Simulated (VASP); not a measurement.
Data:

```xyz
6
Lattice="3.4259 0.0000 0.0000 0.0000 3.4259 0.0000 0.0000 0.0000 25.0025" Properties=species:S:1:pos:R:3 pbc="T T T"
Li     1.7130     0.0000     8.2188
Li     0.0000     1.7130     9.9318
Li     1.7130     0.0000    11.6448
Li     0.0000     1.7130    13.3577
Li     1.7130     0.0000    15.0707
Li     0.0000     1.7130    16.7837
```

Level of theory: PBEsol GGA, VASP's PBE PAW potentials (set 64) (plane waves; VASP). Numerical set-up: PREC = Normal, EDIFF = 1E-5, 450 eV cut-off, 8×8×1 Γ-centred mesh, first-order Methfessel-Paxton smearing of 0.10 eV, potentials Li_sv.

**Question.** The ions are relaxed. Predict the relaxed structure.

**Answer.** 
```xyz
6
Lattice="3.4259 0.0000 0.0000 0.0000 3.4259 0.0000 0.0000 0.0000 25.0025" Properties=species:S:1:pos:R:3 pbc="T T T"
Li     1.7130     0.0000     7.9526
Li     0.0000     1.7130     9.8274
Li     1.7130     0.0000    11.6109
Li     0.0000     1.7130    13.3916
Li     1.7130     0.0000    15.1751
Li     0.0000     1.7130    17.0499
```

**Question.** How much energy does the relaxation gain?

**Answer.** The energy (σ→0) changes by -5.3 meV/atom, in 15 ionic steps.

The cell is a thin slab with vacuum, built from Li (bcc): (100) face. The cell was held fixed. Even the innermost layers move apart, so six layers are too few for a bulk-like middle, and the shifts are those of this thin film on this k-mesh, not of the surface of a thick crystal.
